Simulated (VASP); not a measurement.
## A VASP 6.6.1 single-point calculation on YP

INCAR

```
GGA = PE
IVDW = 10
ISMEAR = -1
SIGMA = 0.02
LWAVE = .FALSE.
IBRION = -1
PREC = Accurate
NELMIN = 8
ISIF = 2
ENCUT = 520
LASPH = .TRUE.
NELM = 50
LREAL = .FALSE.
EDIFF = 1E-7
LCHARG = .FALSE.
ISYM = 1
NSW = 0
NBANDS = 15
```

KPOINTS

```
KPOINTS created by Atomic Simulation Environment
0
Gamma
6 6 6
0 0 0
```

POSCAR

```
Y  P
 1.0000000000000000
     0.0106000000000000    2.6957000000000000    2.7747000000000002
     2.9357000000000002   -0.0727000000000000    2.8578999999999999
     2.9144000000000001    2.7576999999999998   -0.0514000000000000
 Y   P
   1   1
Cartesian
  0.2175454700000000  2.6470882000000002  2.7485985200000003
  2.8073526300000000  3.0382480599999999  2.8362828100000002
```

The recommended PBE PAW datasets give the neutral cell 16 valence electrons.

Command

```
mpirun -np 1 vasp_std
```

OSZICAR

```
N       E                     dE             d eps       ncg     rms          rms(c)
DAV:   1     0.474372712564E+02    0.47437E+02   -0.74609E+03  3376   0.990E+02
DAV:   2    -0.123441646325E+02   -0.59781E+02   -0.55412E+02  4386   0.198E+02
DAV:   3    -0.154926516654E+02   -0.31485E+01   -0.31149E+01  5204   0.321E+01
DAV:   4    -0.155743952305E+02   -0.81744E-01   -0.81716E-01  4110   0.546E+00
DAV:   5    -0.155757387810E+02   -0.13436E-02   -0.13435E-02  5023   0.600E-01    0.336E+01
DAV:   6    -0.143562736078E+02    0.12195E+01   -0.17738E+00  3892   0.808E+00    0.232E+01
DAV:   7    -0.143206767969E+02    0.35597E-01   -0.64469E-01  4898   0.497E+00    0.685E+00
DAV:   8    -0.143059372007E+02    0.14740E-01   -0.13193E-01  3864   0.233E+00    0.518E-01
DAV:   9    -0.143045560320E+02    0.13812E-02   -0.85804E-03  3808   0.650E-01    0.304E-01
DAV:  10    -0.143044776373E+02    0.78395E-04   -0.54564E-04  4536   0.197E-01    0.221E-01
DAV:  11    -0.143045012033E+02   -0.23566E-04   -0.13678E-04  3935   0.936E-02    0.708E-02
DAV:  12    -0.143044973601E+02    0.38432E-05   -0.15359E-05  4354   0.330E-02    0.178E-02
DAV:  13    -0.143044973614E+02   -0.13413E-08   -0.17400E-06  4929   0.953E-03    0.775E-03
DAV:  14    -0.143044972052E+02    0.15627E-06   -0.16354E-07  4055   0.309E-03    0.239E-03
DAV:  15    -0.143044971688E+02    0.36348E-07   -0.28069E-08  2149   0.133E-03
   1 F= -.14955328E+02 E0= -.14955328E+02  d E =-.416485E-12
```

Standard output (part)

```
POSCAR found type information on POSCAR Y P
 POSCAR found :  2 types and       2 ions
 LDA part: xc-table for (Slater+PW92), standard interpolation
 POSCAR, INCAR and KPOINTS ok, starting setup
 WAVECAR not read
 entering main loop
```

From OUTCAR

```
k-points           NKPTS =    112   k-points in BZ     NKDIM =    112   number of bands    NBANDS=     15

   NELECT =      16.0000    total number of electrons

   dimension x,y,z NGX =    30 NGY =   30 NGZ =   30
   dimension x,y,z NGXF=    60 NGYF=   60 NGZF=   60

  energy-cutoff  :      520.00
  volume of cell :       45.83
      direct lattice vectors                 reciprocal lattice vectors
     0.010600000  2.695700000  2.774700000    -0.171895681  0.185042130  0.181282309
     2.935700000 -0.072700000  2.857900000     0.169994082 -0.176470181  0.170796386
     2.914400000  2.757700000 -0.051400000     0.172512513  0.177086901 -0.172704001

 k-points in reciprocal lattice and weights: KPOINTS created by Atomic Simulation Env
   0.00000000  0.00000000  0.00000000       0.005
   0.16666667  0.00000000  0.00000000       0.009
   0.33333333 -0.00000000 -0.00000000       0.009
   0.50000000  0.00000000  0.00000000       0.005
  -0.00000000  0.16666667  0.00000000       0.009
   0.16666667  0.16666667 -0.00000000       0.009
   0.33333333  0.16666667 -0.00000000       0.009
   0.50000000  0.16666667 -0.00000000       0.009
   ...

 E-fermi :   4.5528

 k-point     1 :       0.0000    0.0000    0.0000
  band No.  band energies     occupation
      1     -37.5838      2.00000
      2     -17.6242      2.00000
      3     -17.5584      2.00000
      4     -17.5241      2.00000
      5      -5.9283      2.00000
      6       3.3976      2.00000
      7       3.7079      2.00000
      8       3.8217      2.00000
      9       5.8972      0.00000
     10       6.4749      0.00000
     11       7.5106      0.00000
     12       7.9394      0.00000
     13       7.9599      0.00000
     14       9.0203      0.00000
     15      11.8927      0.00000

 k-point     2 :       0.1667    0.0000    0.0000
  band No.  band energies     occupation
      1     -37.5788      2.00000
      2     -17.6585      2.00000
      3     -17.5857      2.00000
      4     -17.5468      2.00000
      5      -5.6102      2.00000
      6       2.5806      2.00000
      7       3.1451      2.00000
      8       3.3466      2.00000
      9       6.2677      0.00000
     10       6.4662      0.00000
     11       7.0369      0.00000
     12       8.9279      0.00000
     13       9.2464      0.00000
     14      10.5912      0.00000
     15      12.8726      0.00000

 k-point     3 :       0.3333   -0.0000   -0.0000
  band No.  band energies     occupation
      1     -37.5690      2.00000
      2     -17.7752      2.00000
      3     -17.6121      2.00000
      4     -17.5673      2.00000
      5      -4.8749      2.00000
      6       1.0779      2.00000
      7       2.4381      2.00000
      8       2.5075      2.00000
      9       7.0772      0.00000
     10       7.4211      0.00000
     11       7.5292      0.00000
     12      10.7971      0.00000
     13      11.0629      0.00000
     14      11.5496      0.00000
     15      13.5381      0.00000

 ...

  Total       0.24378     5.69244    -1.25974     1.48114     0.03107     0.05363
  in kB       8.52289   199.01522   -44.04230    51.78258     1.08621     1.87500
  external pressure =       54.50 kB  Pullay stress =        0.00 kB

 POSITION                                       TOTAL-FORCE (eV/Angst)
 -----------------------------------------------------------------------------------
      0.21755      2.64709      2.74860        -0.871162      3.383992      0.026341
      2.80735      3.03825      2.83628         0.871162     -3.383992     -0.026341
 -----------------------------------------------------------------------------------
    total drift:                               -0.000024      0.000055      0.000084

  FREE ENERGIE OF THE ION-ELECTRON SYSTEM (eV)
  ---------------------------------------------------
  free  energy   TOTEN  =       -14.9553282126 eV

  energy  without entropy=      -14.9553282126  energy(sigma->0) =      -14.95532821
```

It converged. Results: gap between bands v and c on the k mesh 1.01 eV; least direct gap on the k mesh 1.52 eV; pressure 5.4 GPa; largest force 3.49 eV/Å. Band v is the last that the valence electrons fill when counted band by band, and c is the next.

On sound settings PBE gives a gap of 1.01 eV on its mesh and a pressure of 8.3 GPa for the intended cell.

The run took about 74 s on one core of a shared host (Intel Xeon Platinum 8488C) and held 0.25 GiB at most.
